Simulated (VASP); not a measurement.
Input:

```yaml
crystal:
  lattice:
    - [0.00000, 3.43789, 3.43789]
    - [3.43789, 0.00000, 3.43789]
    - [3.43789, 3.43789, 0.00000]
  atoms:
    - { symbol: Mg, position: [0.25000, 0.25000, 0.25000] }
    - { symbol: Mg, position: [0.75000, 0.75000, 0.75000] }
    - { symbol: Sn, position: [0.00000, 0.00000, 0.00000] }
```

The numbers are results of r2SCAN meta-GGA, VASP's PBE PAW potentials (set 64) (plane waves; VASP), not measurements. Run with 520 eV cut-off, 6×6×6 Γ-centred mesh, Gaussian smearing of 0.050 eV, potentials Mg Sn_d.

Unless said otherwise, spin-orbit coupling is left out, though it shifts the bands of the heavy elements here.

### Question
Estimate the energy per atom (σ→0), pressure, band gap (on the k-mesh) with the smallest direct gap where there is one.

### Answer

```json
{
 "band gap (on the k-mesh)": "0.08 eV",
 "smallest direct gap (on the k-mesh)": "1.70 eV",
 "energy per atom (σ→0)": "-11.258 eV/atom",
 "pressure": "-23.3 kbar"
}
```

The absolute energy has meaning only against runs of the same code, potentials and settings.

The compound is Mg2Sn in the antifluorite structure. This cell is one point of a volume scan, at 1.06 of the reference volume.
